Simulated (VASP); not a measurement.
Computed with LDA (Ceperley-Alder, Perdew-Zunger), VASP's LDA PAW potentials (set 64) (plane waves; VASP).

A VASP calculation is set up with these files.

### INCAR
```
# general
SYSTEM=Al
PREC  =Accurate
ENCUT =400
LREAL =.FALSE.   # projection in real space or not
LASPH =.TRUE.   # aspherical one-centre terms

# electronic loop
EDIFF =1E-6
NELM  =100
ALGO  =Normal   # blocked Davidson

# smearing
ISMEAR=1
SIGMA =0.1   # width (eV)

# ions
IBRION=2
NSW   =60
ISIF  =3   # ions, shape and volume
EDIFFG=-0.01   # ionic stop

# output
LWAVE =.FALSE.
LCHARG=.FALSE.
```

### POSCAR
```
Al
1
    0.0000000000     1.9901423094     1.9901423094
    1.9901423094     0.0000000000     1.9901423094
    1.9901423094     1.9901423094     0.0000000000
Al
1
Direct
  0.0000000000   0.0000000000   0.0000000000
```

### KPOINTS
```
Automatic mesh
0
Gamma
14 14 14
0 0 0
```

POTCAR, in this order: Al (LDA.64 set). Program: vasp_std.

Output of the run:

OSZICAR:
```
       N       E                     dE             d eps       ncg     rms          rms(c)
DAV:   1    -0.253153590886E+01   -0.25315E+01   -0.72962E+02  1235   0.248E+02
DAV:   2    -0.419989237098E+01   -0.16684E+01   -0.15036E+01  1385   0.269E+01
DAV:   3    -0.421454012515E+01   -0.14648E-01   -0.14586E-01  1355   0.268E+00
DAV:   4    -0.421457492921E+01   -0.34804E-04   -0.34804E-04  1460   0.135E-01
DAV:   5    -0.421457502993E+01   -0.10072E-06   -0.10137E-06  1365   0.505E-03    0.145E+00
DAV:   6    -0.419617012839E+01    0.18405E-01   -0.24194E-03  1260   0.311E-01    0.816E-01
DAV:   7    -0.418425024769E+01    0.11920E-01   -0.60698E-03  1210   0.485E-01    0.170E-01
DAV:   8    -0.418422645278E+01    0.23795E-04   -0.31238E-05  1380   0.561E-02    0.134E-02
DAV:   9    -0.418422625545E+01    0.19734E-06   -0.19769E-07  1060   0.314E-03
   1 F= -.41842263E+01 E0= -.41843148E+01  d E =-.418423E+01
```

**OUTCAR**
```
------------------------ aborting loop because EDIFF is reached ----------------------------------------
  FORCE on cell =-STRESS in cart. coord.  units (eV):
  Direction    XX          YY          ZZ          XY          YZ          ZX
  --------------------------------------------------------------------------------------
  Total        0.0005953      0.0005953      0.0005953     -0.0000000     -0.0000000      0.0000000
  in kB        0.0604984      0.0604984      0.0604984     -0.0000000     -0.0000000      0.0000000
  external PRESSURE =       0.0604984 kB  Pullay stress =       0.0000000 kB
  volume of cell :       15.76
      direct lattice vectors                 reciprocal lattice vectors
     0.000000000  1.990142309  1.990142309    -0.251238315  0.251238315  0.251238315
     1.990142309  0.000000000  1.990142309     0.251238315 -0.251238315  0.251238315
     1.990142309  1.990142309  0.000000000     0.251238315  0.251238315 -0.251238315
 POSITION                                       TOTAL-FORCE (eV/Angst)
 -----------------------------------------------------------------------------------
      0.00000      0.00000      0.00000        -0.000000      0.000000      0.000000
 -----------------------------------------------------------------------------------
    total drift:                                0.000000      0.000000      0.000000
  FREE ENERGIE OF THE ION-ELECTRON SYSTEM (eV)
  ---------------------------------------------------
  free  energy   TOTEN  =        -4.1842262554 eV

  energy  without entropy=       -4.1844920242  energy(sigma->0) =       -4.18431485

 reached required accuracy - stopping structural energy minimisation
```
(Selected blocks of OUTCAR.)

The compound is Al in the fcc structure. It was relaxed first, which changed the volume by -5 %. The start is the result of an earlier pass.
